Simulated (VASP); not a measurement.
```
CELL_PARAMETERS angstrom
      0.00000     2.74866     2.74866
      2.74866     0.00000     2.74866
      2.74866     2.74866     0.00000
ATOMIC_POSITIONS crystal
  Si 0.00000 0.00000 0.00000
  Si 0.25000 0.25000 0.25000
```

Computed with RPBE GGA, VASP's PBE PAW potentials (set 64) (plane waves; VASP). Settings: 520 eV cut-off, 9×9×9 Γ-centred mesh, tetrahedra with Blöchl corrections, potentials Si.

Question: Tabulate the total density of states (states/eV per cell) against energy (eV; zero at the valence-band maximum or, without a gap, the Fermi level).

Answer: 
(E (eV), DOS (states/eV)): (-9.95, 0.57); (-9.36, 0.89); (-8.77, 0.72); (-8.17, 0.54); (-7.58, 0.00); (-6.99, 0.62); (-6.39, 1.12); (-5.80, 0.53); (-5.21, 0.37); (-4.62, 0.26); (-4.02, 0.54); (-3.43, 1.03); (-2.84, 1.39); (-2.36, 1.55); (-1.77, 1.42); (-1.18, 1.05); (-0.58, 0.34); (0.01, 0.00); (0.60, 0.00); (1.19, 0.30); (1.79, 0.88); (2.38, 2.09); (2.97, 0.60); (3.56, 2.52); (4.16, 1.36)
Within 2 eV below the valence-band maximum the largest weight inside VASP's projection spheres is Si p.

The compound is Si in the diamond structure. It was relaxed first.
